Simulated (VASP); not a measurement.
These are PBE GGA with spin-orbit coupling, VASP's PBE PAW potentials (set 64) (plane waves; VASP 6.6.1) values and carry that method's errors.

VASP ran on this input.

### POSCAR
```
VN
1
    0.0000000000     2.0600441782     2.0600441782
    2.0600441782    -0.0000000000     2.0600441782
    2.0600441782     2.0600441782    -0.0000000000
V N
1 1
Direct
  0.0000000000   0.0000000000   0.0000000000
  0.5000000000   0.5000000000   0.5000000000
```

### KPOINTS
```
K-points
0
gamma
 14 14 14
```

### INCAR
```
! general
SYSTEM    =VN
PREC      =Accurate
ENCUT     =520
LREAL     =.FALSE.   ! projection in real space or not
LASPH     =.TRUE.   ! aspherical one-centre terms

! electronic loop
EDIFF     =1E-6   ! SCF stop (eV)
NELM      =100   ! most electronic steps
ALGO      =Normal
LMAXMIX   =4   ! l cut-off of mixed one-centre charges

! smearing
ISMEAR    =0   ! Gaussian
SIGMA     =0.05   ! width (eV)

! functional
GGA       =PE
GGA_COMPAT=.FALSE.

! spin
MAGMOM    =6*0
LSORBIT   =.TRUE.

! output
LWAVE     =.FALSE.
LCHARG    =.FALSE.
```

### KPOINTS_OPT
```
k-points along high-symmetry lines
8
Line-mode
Reciprocal
  0.000000   0.000000   0.000000 ! GAMMA
  0.500000   0.000000   0.500000 ! X

  0.500000   0.000000   0.500000 ! X
  0.625000   0.250000   0.625000 ! U

  0.375000   0.375000   0.750000 ! K
  0.000000   0.000000   0.000000 ! GAMMA

  0.000000   0.000000   0.000000 ! GAMMA
  0.500000   0.500000   0.500000 ! L

  0.500000   0.500000   0.500000 ! L
  0.500000   0.250000   0.750000 ! W

  0.500000   0.250000   0.750000 ! W
  0.500000   0.000000   0.500000 ! X
```

POTCAR, in this order: V_sv N (PBE.64 set). Program: vasp_ncl.

Estimate the energy per atom (σ→0), band gap (over mesh and band path).

```
Quantity                                                               Value
----------------------------------  ----------------------------------------
energy per atom (σ→0)                                     -931.4 kJ/mol-atom
band gap (over mesh and band path)  none (metal, semimetal or under 0.01 eV)
```

**OSZICAR**
```
...
DAV:  11    -0.193083929481E+02   -0.24763E-03   -0.42473E-03  5574   0.711E-01    0.156E-01
DAV:  12    -0.193082023592E+02    0.19059E-03   -0.85623E-04  5714   0.232E-01    0.313E-02
DAV:  13    -0.193081974041E+02    0.49551E-05   -0.47771E-05  4948   0.746E-02    0.282E-02
DAV:  14    -0.193081982237E+02   -0.81960E-06   -0.25561E-05  5524   0.628E-02    0.197E-02
DAV:  15    -0.193081964769E+02    0.17468E-05   -0.27839E-06  4618   0.164E-02    0.442E-03
DAV:  16    -0.193081964001E+02    0.76779E-07   -0.15325E-07  2704   0.461E-03
   1 F= -.19308196E+02 E0= -.19307214E+02  d E =-.196471E-02  mag=    -0.0000     0.0000    -0.0000
       N       E                     dE             ncg
```

The compound is VN in the rock salt structure, which distorts at low temperature. It was relaxed first. VASP warned that the highest band is occupied, so more bands are needed.
